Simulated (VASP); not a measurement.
**SiH8N2Cl3F3: single point with PBE**

Crystal: SiH8N2Cl3F3.

```
Si H N Cl F
1.0
     5.89550    0.00000    0.00000
    -2.94775    5.10565    0.00000
     0.00000    0.00000    9.59900
Si H N Cl F
2 16 4 6 6
Direct
  0.33333 0.66667 0.24360
  0.66667 0.33333 0.74360
  0.57151 0.14302 0.40340
  0.42849 0.57151 0.90340
  0.85698 0.42849 0.40340
  0.42849 0.85698 0.90340
  0.57151 0.42849 0.40340
  0.14302 0.57151 0.90340
  0.80934 0.90467 0.55411
  0.90467 0.80934 0.05411
  0.09533 0.90467 0.55411
  0.19066 0.09533 0.05411
  0.09533 0.19066 0.55411
  0.90467 0.09533 0.05411
  0.66667 0.33333 0.26123
  0.33333 0.66667 0.76123
  0.00000 0.00000 0.69619
  0.00000 0.00000 0.19619
  0.66667 0.33333 0.36826
  0.33333 0.66667 0.86826
  0.00000 0.00000 0.58906
  0.00000 0.00000 0.08906
  0.05833 0.52917 0.14085
  0.52917 0.05833 0.64085
  0.47083 0.52917 0.14085
  0.94167 0.47083 0.64085
  0.47083 0.94167 0.14085
  0.52917 0.47083 0.64085
  0.19555 0.39110 0.34778
  0.80445 0.19555 0.84778
  0.60890 0.80445 0.34778
  0.80445 0.60890 0.84778
  0.19555 0.80445 0.34778
  0.39110 0.19555 0.84778
```

The cell comes from a database or a generator and needn't be the stable form of this composition.

```
Program             : VASP 6.6.1
Task                : single point
Functional          : PBE
Potentials or basis : VASP PAW PBE potentials, release 64 (Si, H, N, Cl, F)
Cutoff              : 520 eV
k mesh              : 4 × 4 × 3
Occupations         : fermi-dirac, width 0.02 eV
Spin                : no spin polarisation
```

```yaml
Pressure: 48.1 GPa
Largest_force: 22.095 eV/Å
Band_gap_on_the_k_mesh: 5.25 eV, direct
```

Forces on the atoms (eV/Å):
```
Si    0.000   0.000  22.095
Si    0.000   0.000  22.095
H     0.000   0.066  -0.062
H    -0.057   0.033  -0.062
H    -0.057  -0.033  -0.062
H     0.000  -0.066  -0.062
H     0.057  -0.033  -0.062
H     0.057   0.033  -0.062
H     0.071   0.041  -0.024
H     0.000   0.082  -0.024
H    -0.071   0.041  -0.024
H    -0.071  -0.041  -0.024
H     0.000  -0.082  -0.024
H     0.071  -0.041  -0.024
H     0.000   0.000   0.131
H     0.000   0.000   0.131
H     0.000   0.000  -0.042
H     0.000   0.000  -0.042
N     0.000   0.000   0.003
N     0.000   0.000   0.003
N     0.000   0.000  -0.341
N     0.000   0.000  -0.341
Cl  -14.873  -8.587  -9.278
Cl    0.000 -17.174  -9.278
Cl   14.873  -8.587  -9.278
Cl   14.873   8.587  -9.278
Cl    0.000  17.174  -9.278
Cl  -14.873   8.587  -9.278
F     0.000  -0.893   2.082
F     0.773  -0.446   2.082
F     0.773   0.446   2.082
F     0.000   0.893   2.082
F    -0.773   0.446   2.082
F    -0.773  -0.446   2.082
```

Stress tensor (GPa, compression positive):
```
49.71  0.00  0.00
 0.00 49.71  0.00
 0.00  0.00 44.81
```

Levels at points of the mesh, in eV from the valence-band top:
```
           k point  band 62  band 63  band 64  band 65  band 66  band 67
(0.00, 0.00, 0.00)    -0.06    -0.06     0.00     5.25     6.01     6.65
(0.50, 0.00, 0.00)    -0.56    -0.20    -0.13     6.56     6.59     6.84
```

Wall time 5.5 min on 1 thread of Intel(R) Xeon(R) Platinum 8488C (Sapphire Rapids) (shared host), peak memory 0.47 GiB.

Caveat: the pressure on the cell as given is tens of GPa; an odd mesh through Γ misses points on the zone boundary, where band edges often lie; forces of over 1 eV/Å show positions far from the minimum, so gaps and moduli don't describe the material at rest. As with any semilocal functional, this PBE gap is likely too small.
